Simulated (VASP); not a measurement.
Calculation: PBEsol GGA, VASP's PBE PAW potentials (set 64) (plane waves; VASP 6.6.1).

VASP ran on this input.

INCAR:
```
! general
SYSTEM =Tm2C(NO)2
PREC   =Accurate
ENCUT  =400   ! plane-wave cut-off (eV)
LREAL  =F
LASPH  =T   ! aspherical one-centre terms

! electronic loop
EDIFF  =1E-6
NELM   =100   ! most electronic steps
ALGO   =Normal
LMAXMIX=6

! smearing
ISMEAR =-1
SIGMA  =0.02

! functional
GGA    =PS   ! PBEsol

! spin
ISPIN  =2   ! spin-polarised

! ions
ISIF   =2

! output
LWAVE  =F
LCHARG =F
LORBIT =11   ! lm-projected
```

File POSCAR:
```
Tm2C(NO)2
1
    3.6641000000     0.0000000000     0.0000000000
   -1.8320500000     3.1732040000     0.0000000000
    0.0000000000     0.0000000000     8.1348000000
Tm C N O
2 1 2 2
Direct
  0.3333330000   0.6666670000   0.8241900000
  0.6666670000   0.3333330000   0.1758100000
  0.0000000000   0.0000000000   0.5000000000
  0.0000000000   0.0000000000   0.6519000000
  0.0000000000   0.0000000000   0.3481000000
  0.6666670000   0.3333330000   0.8973700000
  0.3333330000   0.6666670000   0.1026300000
```

### KPOINTS
```
Automatic mesh
0
Gamma
6 6 3
0 0 0
```

POTCAR, in this order: Tm C N O (PBE.64 set). Program: vasp_std. The INCAR's line for the spin-polarised start is left out here.

What VASP printed:

File OSZICAR:
```
...
DAV:  12    -0.606988261616E+02   -0.48083E-01   -0.14387E+00  5600   0.170E+01    0.392E+01
DAV:  13    -0.607270697410E+02   -0.28244E-01   -0.31807E-01  5696   0.254E+00    0.445E+01
DAV:  14    -0.605961023974E+02    0.13097E+00   -0.29002E-02  5216   0.562E+00    0.449E+01
DAV:  15    -0.603931113323E+02    0.20299E+00   -0.50192E-02  5584   0.102E+01    0.453E+01
DAV:  16    -0.604284940988E+02   -0.35383E-01   -0.29305E-02  5624   0.191E+00    0.468E+01
DAV:  17    -0.602257016115E+02    0.20279E+00   -0.43013E-02  5144   0.875E+00    0.466E+01
DAV:  18    -0.599721668046E+02    0.25353E+00   -0.10949E-01  5464   0.116E+01    0.471E+01
DAV:  19    -0.596175931313E+02    0.35457E+00   -0.73609E-01  5456   0.273E+01    0.494E+01
DAV:  20    -0.595517727887E+02    0.65820E-01   -0.12754E+00  5992   0.299E+01    0.517E+01
DAV:  21    -0.595104350788E+02    0.41338E-01   -0.12196E-01  6064   0.160E+01    0.542E+01
DAV:  22    -0.594459331437E+02    0.64502E-01   -0.61486E-02  5976   0.157E+01    0.584E+01
DAV:  23    -0.594945571832E+02   -0.48624E-01   -0.19668E-01  5656   0.304E+01    0.674E+01
DAV:  24    -0.596394846538E+02   -0.14493E+00   -0.28971E-01  6072   0.157E+01    0.728E+01
DAV:  25    -0.596564896030E+02   -0.17005E-01   -0.22643E-01  4736   0.182E+00    0.758E+01
DAV:  26    -0.596529531556E+02    0.35364E-02   -0.22081E-02  5688   0.140E+00    0.764E+01
DAV:  27    -0.596796140480E+02   -0.26661E-01   -0.11784E-02  5256   0.709E+00    0.729E+01
DAV:  28    -0.596896225166E+02   -0.10008E-01   -0.33892E-03  5712   0.183E+00    0.742E+01
DAV:  29    -0.596792377806E+02    0.10385E-01   -0.20096E-03  5400   0.233E+00    0.749E+01
DAV:  30    -0.597189792096E+02   -0.39741E-01   -0.63599E-03  5080   0.439E+00    0.724E+01
DAV:  31    -0.597115278239E+02    0.74514E-02   -0.18837E-03  5848   0.121E+00    0.736E+01
DAV:  32    -0.596885389013E+02    0.22989E-01   -0.23753E-03  5520   0.209E+00    0.753E+01
DAV:  33    -0.596767824038E+02    0.11756E-01   -0.94284E-03  5072   0.622E+00    0.806E+01
DAV:  34    -0.597437604653E+02   -0.66978E-01   -0.26073E-02  4828   0.102E+01    0.709E+01
DAV:  35    -0.596999215696E+02    0.43839E-01   -0.11787E-02  5048   0.510E+00    0.752E+01
DAV:  36    -0.597333685184E+02   -0.33447E-01   -0.15881E-02  5144   0.776E+00    0.807E+01
DAV:  37    -0.597840579195E+02   -0.50689E-01   -0.15610E-02  5912   0.552E+00    0.871E+01
DAV:  38    -0.597859964386E+02   -0.19385E-02   -0.63614E-03  6008   0.242E+00    0.839E+01
DAV:  39    -0.597415346335E+02    0.44462E-01   -0.44923E-03  5792   0.379E+00    0.799E+01
DAV:  40    -0.597259793596E+02    0.15555E-01   -0.14314E-02  5697   0.423E+00    0.691E+01
DAV:  41    -0.596145298780E+02    0.11145E+00   -0.35380E-02  6040   0.100E+01    0.570E+01
DAV:  42    -0.595803125940E+02    0.34217E-01   -0.47930E-02  6016   0.452E+00    0.438E+01
DAV:  43    -0.594939736099E+02    0.86339E-01   -0.10233E-01  5888   0.178E+01    0.315E+01
DAV:  44    -0.594825557111E+02    0.11418E-01   -0.16841E-01  6016   0.131E+01    0.229E+01
DAV:  45    -0.594851764511E+02   -0.26207E-02   -0.99014E-02  6032   0.426E+00    0.167E+01
DAV:  46    -0.594854524262E+02   -0.27598E-03   -0.23026E-02  5968   0.187E+00    0.157E+01
DAV:  47    -0.594759363929E+02    0.95160E-02   -0.86526E-03  5768   0.361E+00    0.152E+01
DAV:  48    -0.594803238723E+02   -0.43875E-02   -0.45624E-03  5616   0.398E+00    0.142E+01
DAV:  49    -0.594832936133E+02   -0.29697E-02   -0.53275E-03  5816   0.212E+00    0.129E+01
DAV:  50    -0.594714356526E+02    0.11858E-01   -0.12019E-02  5640   0.419E+00    0.104E+01
DAV:  51    -0.594425297628E+02    0.28906E-01   -0.10913E-01  4421   0.210E+01    0.133E+01
DAV:  52    -0.594544085016E+02   -0.11879E-01   -0.41647E-02  5808   0.980E+00    0.105E+01
DAV:  53    -0.594480573270E+02    0.63512E-02   -0.17293E-02  5595   0.944E+00    0.869E+00
DAV:  54    -0.594526264751E+02   -0.45691E-02   -0.23543E-02  5296   0.972E+00    0.577E+00
DAV:  55    -0.594527314566E+02   -0.10498E-03   -0.13452E-02  5512   0.284E+00    0.561E+00
DAV:  56    -0.594548729236E+02   -0.21415E-02   -0.32766E-03  5952   0.255E+00    0.311E+00
DAV:  57    -0.594525423383E+02    0.23306E-02   -0.26463E-03  5480   0.222E+00    0.297E+00
DAV:  58    -0.594510316339E+02    0.15107E-02   -0.25883E-03  5840   0.252E+00    0.230E+00
DAV:  59    -0.594511375990E+02   -0.10597E-03   -0.15473E-03  6080   0.674E-01    0.225E+00
DAV:  60    -0.594510882251E+02    0.49374E-04   -0.49547E-04  5952   0.309E-01    0.209E+00
DAV:  61    -0.594518593613E+02   -0.77114E-03   -0.38321E-04  5520   0.137E+00    0.209E+00
DAV:  62    -0.594518075500E+02    0.51811E-04   -0.25111E-04  5112   0.158E-01    0.215E+00
DAV:  63    -0.594518353467E+02   -0.27797E-04   -0.28699E-05  5088   0.203E-01    0.210E+00
DAV:  64    -0.594518772736E+02   -0.41927E-04   -0.80149E-06  3504   0.791E-02    0.211E+00
DAV:  65    -0.594516953187E+02    0.18195E-03   -0.13013E-05  4360   0.200E-01    0.211E+00
DAV:  66    -0.594512840135E+02    0.41131E-03   -0.19808E-03  5592   0.116E+00    0.160E+00
DAV:  67    -0.594515958273E+02   -0.31181E-03   -0.87771E-04  5888   0.682E-01    0.136E+00
DAV:  68    -0.594522201625E+02   -0.62434E-03   -0.54171E-04  5384   0.128E+00    0.121E+00
DAV:  69    -0.594531123965E+02   -0.89223E-03   -0.10300E-03  5544   0.168E+00    0.961E-01
DAV:  70    -0.594533221067E+02   -0.20971E-03   -0.38170E-04  5928   0.360E-01    0.904E-01
DAV:  71    -0.594548511753E+02   -0.15291E-02   -0.28777E-02  4663   0.790E+00    0.560E-01
DAV:  72    -0.594575098746E+02   -0.26587E-02   -0.24940E-03  5536   0.184E+00    0.578E-01
DAV:  73    -0.594571916441E+02    0.31823E-03   -0.10212E-03  5667   0.108E+00    0.493E-01
DAV:  74    -0.594570176514E+02    0.17399E-03   -0.17436E-04  5712   0.458E-01    0.495E-01
DAV:  75    -0.594564214298E+02    0.59622E-03   -0.17720E-03  5464   0.191E+00    0.637E-01
DAV:  76    -0.594564012232E+02    0.20207E-04   -0.23860E-04  5723   0.693E-01    0.588E-01
DAV:  77    -0.594564583526E+02   -0.57129E-04   -0.12228E-04  5776   0.218E-01    0.624E-01
DAV:  78    -0.594564969282E+02   -0.38576E-04   -0.80461E-05  4712   0.224E-01    0.722E-01
DAV:  79    -0.594558125270E+02    0.68440E-03   -0.13360E-03  5280   0.170E+00    0.974E-01
DAV:  80    -0.594562788585E+02   -0.46633E-03   -0.16547E-04  5664   0.271E-01    0.101E+00
DAV:  81    -0.594542509810E+02    0.20279E-02   -0.30430E-03  4621   0.274E+00    0.132E+00
DAV:  82    -0.594547298252E+02   -0.47884E-03   -0.14044E-04  5403   0.270E-01    0.131E+00
DAV:  83    -0.594538363377E+02    0.89349E-03   -0.64649E-04  4912   0.106E+00    0.131E+00
DAV:  84    -0.594534072415E+02    0.42910E-03   -0.57203E-04  5600   0.909E-01    0.116E+00
DAV:  85    -0.594531940491E+02    0.21319E-03   -0.25190E-04  5475   0.725E-01    0.120E+00
DAV:  86    -0.594508615444E+02    0.23325E-02   -0.25252E-03  4926   0.257E+00    0.119E+00
DAV:  87    -0.594509202085E+02   -0.58664E-04   -0.65945E-04  5758   0.141E+00    0.113E+00
DAV:  88    -0.594513068351E+02   -0.38663E-03   -0.67016E-04  5576   0.384E-01    0.108E+00
DAV:  89    -0.594513975444E+02   -0.90709E-04   -0.17779E-04  6032   0.191E-01    0.115E+00
DAV:  90    -0.594520192472E+02   -0.62170E-03   -0.41673E-04  5251   0.146E+00    0.839E-01
DAV:  91    -0.594519779582E+02    0.41289E-04   -0.14417E-04  5448   0.513E-01    0.953E-01
DAV:  92    -0.594527360045E+02   -0.75805E-03   -0.73331E-04  5304   0.174E+00    0.630E-01
DAV:  93    -0.594536686495E+02   -0.93264E-03   -0.15419E-03  5128   0.240E+00    0.497E-01
DAV:  94    -0.594545307506E+02   -0.86210E-03   -0.14722E-03  5664   0.206E+00    0.409E-01
DAV:  95    -0.594553380589E+02   -0.80731E-03   -0.19478E-03  5280   0.218E+00    0.383E-01
DAV:  96    -0.594560680065E+02   -0.72995E-03   -0.58146E-03  5032   0.344E+00    0.361E-01
DAV:  97    -0.594564657229E+02   -0.39772E-03   -0.52398E-03  5776   0.313E+00    0.209E-01
DAV:  98    -0.594568843541E+02   -0.41863E-03   -0.14992E-03  5750   0.955E-01    0.331E-01
DAV:  99    -0.594568745346E+02    0.98195E-05   -0.23706E-04  5792   0.219E-01    0.353E-01
DAV: 100    -0.594568956427E+02   -0.21108E-04   -0.12398E-04  4648   0.619E-02
   1 F= -.59456896E+02 E0= -.59447971E+02  d E =-.178488E-01  mag=     3.9999
```

OUTCAR:
```
------------------------ aborting loop EDIFF was not reached (unconverged)  ----------------------------
  FORCE on cell =-STRESS in cart. coord.  units (eV):
  Direction    XX          YY          ZZ          XY          YZ          ZX
  --------------------------------------------------------------------------------------
  Total       -3.9811332     -3.9811340     -4.1098315      0.0000000      0.0000000      0.0000000
  in kB      -67.4380655    -67.4380790    -69.6181388      0.0000000      0.0000000      0.0000000
  external PRESSURE =     -68.1647611 kB  Pullay stress =       0.0000000 kB
  volume of cell :       94.58
      direct lattice vectors                 reciprocal lattice vectors
     3.664100000  0.000000000  0.000000000     0.272918316  0.157569447  0.000000000
    -1.832050000  3.173204000  0.000000000     0.000000000  0.315138894  0.000000000
     0.000000000  0.000000000  8.134800000     0.000000000  0.000000000  0.122928652
 POSITION                                       TOTAL-FORCE (eV/Angst)
 -----------------------------------------------------------------------------------
     -0.00000      2.11547      6.70462        -0.000000     -0.000000     -0.158777
      1.83205      1.05773      1.43018         0.000000      0.000000      0.158777
      0.00000      0.00000      4.06740         0.000000      0.000000      0.000000
      0.00000      0.00000      5.30308         0.000000     -0.000000      0.211577
      0.00000      0.00000      2.83172         0.000000      0.000000     -0.211577
      1.83205      1.05773      7.29993         0.000000      0.000000      0.118957
     -0.00000      2.11547      0.83487        -0.000000     -0.000000     -0.118957
 -----------------------------------------------------------------------------------
    total drift:                               -0.000000      0.000000      0.000000
  FREE ENERGIE OF THE ION-ELECTRON SYSTEM (eV)
  ---------------------------------------------------
  free  energy   TOTEN  =       -59.4568956427 eV

  energy  without entropy=      -59.4390468152  energy(sigma->0) =      -59.44797123

 total charge

# of ion       s       p       d       f       tot
--------------------------------------------------
    1        2.125   6.034   0.581  12.253  20.993
    2        2.125   6.034   0.581  12.253  20.993
    3        0.929   1.762   0.000   0.000   2.691
    4        1.266   2.552   0.000   0.000   3.818
    5        1.266   2.552   0.000   0.000   3.818
    6        1.584   3.496   0.000   0.000   5.080
    7        1.584   3.496   0.000   0.000   5.080
--------------------------------------------------
tot         10.879  25.925   1.162  24.507  62.473

 magnetization (x)

# of ion       s       p       d       f       tot
--------------------------------------------------
    1        0.003  -0.012   0.013   1.775   1.778
    2        0.003  -0.012   0.013   1.775   1.778
    3        0.001  -0.006   0.000   0.000  -0.005
    4        0.004   0.048   0.000   0.000   0.053
    5        0.004   0.048   0.000   0.000   0.053
    6        0.002   0.114   0.000   0.000   0.116
    7        0.002   0.114   0.000   0.000   0.116
--------------------------------------------------
tot          0.019   0.295   0.026   3.549   3.889
```
(Selected blocks of OUTCAR.)

**stdout**
```
...
DAV:  81    -0.594542509810E+02    0.20279E-02   -0.30430E-03  4621   0.274E+00    0.132E+00
DAV:  82    -0.594547298252E+02   -0.47884E-03   -0.14044E-04  5403   0.270E-01    0.131E+00
DAV:  83    -0.594538363377E+02    0.89349E-03   -0.64649E-04  4912   0.106E+00    0.131E+00
DAV:  84    -0.594534072415E+02    0.42910E-03   -0.57203E-04  5600   0.909E-01    0.116E+00
DAV:  85    -0.594531940491E+02    0.21319E-03   -0.25190E-04  5475   0.725E-01    0.120E+00
DAV:  86    -0.594508615444E+02    0.23325E-02   -0.25252E-03  4926   0.257E+00    0.119E+00
DAV:  87    -0.594509202085E+02   -0.58664E-04   -0.65945E-04  5758   0.141E+00    0.113E+00
DAV:  88    -0.594513068351E+02   -0.38663E-03   -0.67016E-04  5576   0.384E-01    0.108E+00
DAV:  89    -0.594513975444E+02   -0.90709E-04   -0.17779E-04  6032   0.191E-01    0.115E+00
DAV:  90    -0.594520192472E+02   -0.62170E-03   -0.41673E-04  5251   0.146E+00    0.839E-01
DAV:  91    -0.594519779582E+02    0.41289E-04   -0.14417E-04  5448   0.513E-01    0.953E-01
DAV:  92    -0.594527360045E+02   -0.75805E-03   -0.73331E-04  5304   0.174E+00    0.630E-01
DAV:  93    -0.594536686495E+02   -0.93264E-03   -0.15419E-03  5128   0.240E+00    0.497E-01
DAV:  94    -0.594545307506E+02   -0.86210E-03   -0.14722E-03  5664   0.206E+00    0.409E-01
DAV:  95    -0.594553380589E+02   -0.80731E-03   -0.19478E-03  5280   0.218E+00    0.383E-01
DAV:  96    -0.594560680065E+02   -0.72995E-03   -0.58146E-03  5032   0.344E+00    0.361E-01
DAV:  97    -0.594564657229E+02   -0.39772E-03   -0.52398E-03  5776   0.313E+00    0.209E-01
DAV:  98    -0.594568843541E+02   -0.41863E-03   -0.14992E-03  5750   0.955E-01    0.331E-01
DAV:  99    -0.594568745346E+02    0.98195E-05   -0.23706E-04  5792   0.219E-01    0.353E-01
DAV: 100    -0.594568956427E+02   -0.21108E-04   -0.12398E-04  4648   0.619E-02

 -----------------------------------------------------------------------------
|                                                                             |
|           W    W    AA    RRRRR   N    N  II  N    N   GGGG   !!!           |
|           W    W   A  A   R    R  NN   N  II  NN   N  G    G  !!!           |
|           W    W  A    A  R    R  N N  N  II  N N  N  G       !!!           |
|           W WW W  AAAAAA  RRRRR   N  N N  II  N  N N  G  GGG   !            |
|           WW  WW  A    A  R   R   N   NN  II  N   NN  G    G                |
|           W    W  A    A  R    R  N    N  II  N    N   GGGG   !!!           |
|                                                                             |
|     The electronic self-consistency was not achieved in the given           |
|     number of steps (NELM). The forces and other quantities evaluated       |
|     might not be reliable so examine the results carefully. If you find     |
|     spurious results, we suggest increasing NELM, if you were close to      |
|     convergence or switching to a different ALGO or adjusting the           |
|     density mixing parameters otherwise.                                    |
|                                                                             |
 -----------------------------------------------------------------------------

   1 F= -.59456896E+02 E0= -.59447971E+02  d E =-.178488E-01  mag=     3.9999
```

The run did not converge; its last values are not results.

At this cut-off the stress carries a Pulay error, which pulls relaxed volumes low. The run has a spin-polarised start. Other spin orders were not tried in this run.

The structure comes from a computed database's Tm2CN2O2 entry; how it stands against other phases isn't given here. The cell was not relaxed at this level. The k-mesh is coarse (spacing up to 0.33 per Å, 2π included), so the numbers may not be converged in it.
